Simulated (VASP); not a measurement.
Computed with PBE GGA, VASP's PBE PAW potentials (set 64) (plane waves; VASP 6.6.1).

VASP input:

KPOINTS:
```
Regular mesh
0
gamma
  9 6 1
```

**INCAR**
```
SYSTEM = NbC(110) slab
PREC = Normal; ENCUT = 450; LREAL = F
LASPH = T
EDIFF = 1E-6; NELM = 100; NELMIN = 4
ALGO = Normal; LMAXMIX = 4
ISMEAR = 1; SIGMA = 0.1
GGA = PE
LWAVE = F; LCHARG = F; LORBIT = 11
LVHAR = T
DIPOL = 0.5 0.5 0.5
LDIPOL = T; IDIPOL = 3
```

**POSCAR**
```
NbC(110) slab
24.5513330
  0.1291041604   0.0000000000   0.0000000000
  0.0000000000   0.1825808726   0.0000000000
  0.0000000000   0.0000000000   1.0000000140
Nb C
6 6
Cartesian
  0.0000000000   0.0000000000   0.3458979450
  0.0645520802   0.0912904363   0.3993380749
  0.0000000000   0.0000000000   0.4666164729
  0.0645520802   0.0912904363   0.5333835411
  0.0000000000   0.0000000000   0.6006619391
  0.0645520802   0.0912904363   0.6541020689
  0.0645520802   0.0000000000   0.4019049112
  0.0000000000   0.0912904363   0.3380751922
  0.0645520802   0.0000000000   0.5318987077
  0.0000000000   0.0912904363   0.4681013062
  0.0645520802   0.0000000000   0.6619248218
  0.0000000000   0.0912904363   0.5980951028
```

POTCAR, in this order: Nb_sv C (PBE.64 set). Program: vasp_std. Read from the step before: WAVECAR.

Output

### OSZICAR
```
       N       E                     dE             d eps       ncg     rms          rms(c)
DAV:   1    -0.118036870537E+03   -0.11804E+03   -0.15952E-04  4160   0.637E-02    0.207E-02
DAV:   2    -0.118036888755E+03   -0.18219E-04   -0.64127E-04  3872   0.127E-01    0.285E-02
DAV:   3    -0.118036845213E+03    0.43543E-04   -0.22540E-04  3864   0.751E-02    0.332E-03
DAV:   4    -0.118036845548E+03   -0.33525E-06   -0.75495E-06  2776   0.116E-02
   1 F= -.11803685E+03 E0= -.11803512E+03  d E =-.519155E-02
```

**OUTCAR**
```
------------------------ aborting loop because EDIFF is reached ----------------------------------------
  FORCE on cell =-STRESS in cart. coord.  units (eV):
  Direction    XX          YY          ZZ          XY          YZ          ZX
  --------------------------------------------------------------------------------------
  Total        3.2936667    -11.6778803     -0.7042910      0.0000000      0.0000000      0.0000000
  in kB       15.1275808    -53.6356872     -3.2347592      0.0000000      0.0000000      0.0000000
  external PRESSURE =     -13.9142885 kB  Pullay stress =       0.0000000 kB
  volume of cell :      348.84
      direct lattice vectors                 reciprocal lattice vectors
     3.169679234  0.000000000  0.000000000     0.315489337  0.000000000  0.000000000
     0.000000000  4.482603803  0.000000000     0.000000000  0.223084628  0.000000000
     0.000000000  0.000000000 24.551333343     0.000000000  0.000000000  0.040730985
 POSITION                                       TOTAL-FORCE (eV/Angst)
 -----------------------------------------------------------------------------------
      0.00000      0.00000      8.49226         0.000000      0.000000      0.000206
      1.58484      2.24130      9.80428         0.000000      0.000000      0.016044
      0.00000      0.00000     11.45606         0.000000      0.000000      0.000146
      1.58484      2.24130     13.09528         0.000000      0.000000     -0.000146
      0.00000      0.00000     14.74705         0.000000      0.000000     -0.016044
      1.58484      2.24130     16.05908         0.000000      0.000000     -0.000206
      1.58484      0.00000      9.86730         0.000000      0.000000      0.012951
      0.00000      2.24130      8.30020         0.000000      0.000000      0.019416
      1.58484      0.00000     13.05882         0.000000      0.000000     -0.007075
      0.00000      2.24130     11.49251         0.000000      0.000000      0.007075
      1.58484      0.00000     16.25114         0.000000      0.000000     -0.019416
      0.00000      2.24130     14.68403         0.000000      0.000000     -0.012951
 -----------------------------------------------------------------------------------
    total drift:                                0.000000      0.000000      0.000000
  FREE ENERGIE OF THE ION-ELECTRON SYSTEM (eV)
  ---------------------------------------------------
  free  energy   TOTEN  =      -118.0368455479 eV

  energy  without entropy=     -118.0316540004  energy(sigma->0) =     -118.03511503

 total charge

# of ion       s       p       d       tot
------------------------------------------
    1        2.170   6.031   2.535  10.735
    2        2.173   6.080   2.373  10.626
    3        2.164   6.077   2.380  10.621
    4        2.164   6.077   2.380  10.621
    5        2.173   6.080   2.373  10.626
    6        2.170   6.031   2.535  10.735
    7        0.889   1.556   0.000   2.445
    8        0.907   1.409   0.000   2.317
    9        0.879   1.510   0.000   2.389
   10        0.879   1.510   0.000   2.389
   11        0.907   1.409   0.000   2.317
   12        0.889   1.556   0.000   2.445
--------------------------------------------------
tot         18.365  45.326  14.577  78.268
```
(Selected blocks of OUTCAR.)

At this cut-off the stress carries a Pulay error, which pulls relaxed volumes low.

The cell is a thin slab with vacuum, built from NbC (rock salt): (110) face.
